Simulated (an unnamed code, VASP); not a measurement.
Sr2PdS3: VASP beside the unnamed code

```xyz
6
Lattice="0.0000 3.9494 0.0000 4.4241 0.0000 0.0000 2.2121 1.9747 -7.1543" Properties=species:S:1:pos:R:3 pbc="T T T"
Sr    2.2121    1.9747   -2.0748
Sr    4.4241    3.9494   -5.0796
Pd    0.0000    0.0000    0.0000
S     2.2121    0.0000    0.0000
S     2.2121    1.9747   -4.8650
S     4.4241    3.9494   -2.2894
```

The cell was built by a generator and needn't be a form met in nature.

Alike in both runs: task single point; functional r2SCAN; k mesh 5 × 5 × 5; no spin polarisation.

|  | VASP | unnamed code |
| --- | --- | --- |
| version | VASP 6.6.1 | unnamed code |
| potentials or method | VASP PAW PBE potentials, release 64 (Sr_sv, Pd, S) | PAW plane waves |
| plane-wave cutoff (eV) | 520 | 500 |
| occupations | fermi-dirac, width 0.1 eV | fermi-dirac |
| valence electrons in the cell | 48 | 56 |

|  | VASP | unnamed code | unnamed code less VASP |
| --- | --- | --- | --- |
| gap on the k mesh at the Fermi level (eV) | none | none | - |
| pressure (GPa) | 13.5 | 13.3 | -0.21 |
| largest component of the traceless stress (GPa) | 5.94 | 5.98 | +0.035 |
| rms of the force components (eV/Å) | 0.210 | 0.215 | +0.0058 |

Atom by atom the forces differ by 0.006 eV/Å (rms over components). A gap of «none» marks a metal or a gap that the smearing closes. The two sets of potentials don't hold the same shells in valence. The unnamed code warned: «structure_snapped_to_symmetry».

Caveats: the PAW data sets were made with another functional, which shifts forces and pressure a little (VASP).

Time and hardware:

|  | VASP | unnamed code |
| --- | --- | --- |
| wall time | not given | 27 s |
| run on | 1 core | 1 thread |
| processor | Intel Xeon Platinum 8488C (Sapphire Rapids) | Intel Xeon Platinum 8259CL (Skylake/Cascade Lake) |
| launch command | `mpirun -np 1 vasp_std > vasp.out` | `dft run input.yaml --threads 1 --pin off --max-ram 2560MiB --backend cpu --events-out ev --progress --plain --runs-dir out` |

Each run was timed once on a shared host, so it is rough. A run may also have computed things that aren't shown. The unnamed code was a development build. These times show the scale of the cost.
